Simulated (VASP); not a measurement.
```xyz
2
Lattice="0.0000 2.7772 2.7964 2.7786 0.0000 2.7964 2.7786 2.7772 0.0000" Properties=species:S:1:pos:R:3 pbc="T T T"
Ge     0.0000     0.0000     0.0000
Ge     1.4140     1.3886     1.3982
```

The base run (VASP): PBE GGA, plane waves, VASP's PBE PAW potentials (set 64). Run with 400 eV cut-off, 7×7×7 Γ-centred mesh, Gaussian smearing of 0.050 eV, potentials Ge_d.

One setting is varied; ΔE counts from the base run. The base run took about 70 core-seconds. The timings are rough (shared machines, no repeats); factors under 2 mean little.

Pressures at a finite cut-off, here 400 eV, hold a Pulay part, which wasn't tested here. The structure is the same in all runs, so the spread of the pressures, from 7.04 to 7.23 GPa, is numerical scatter and no physical effect of the symmetry settings.

```json
[
 {"setting": "ISYM = 1", "cost over the base run": "within a factor of 2", "electronic steps": "11", "ΔE (meV/atom)": "0.0", "pressure (GPa)": "7.13"},
 {"setting": "base run", "cost over the base run": "reference", "electronic steps": "11", "ΔE (meV/atom)": "0.0", "pressure (GPa)": "7.13"},
 {"setting": "SYMPREC = 1E-3", "cost over the base run": "within a factor of 2", "electronic steps": "12", "ΔE (meV/atom)": "0.0", "pressure (GPa)": "7.21"},
 {"setting": "ISYM = 0", "cost over the base run": "within a factor of 2", "electronic steps": "11", "ΔE (meV/atom)": "0.0", "pressure (GPa)": "7.23"},
 {"setting": "ISYM = -1", "cost over the base run": "about 4 times", "electronic steps": "12", "ΔE (meV/atom)": "0.0", "pressure (GPa)": "7.04"}
]
```

Left out are runs that failed, have no time on record or changed the cell.

The compound is Ge in the diamond structure. The cell was not relaxed at this level, it is distorted from the ideal structure.
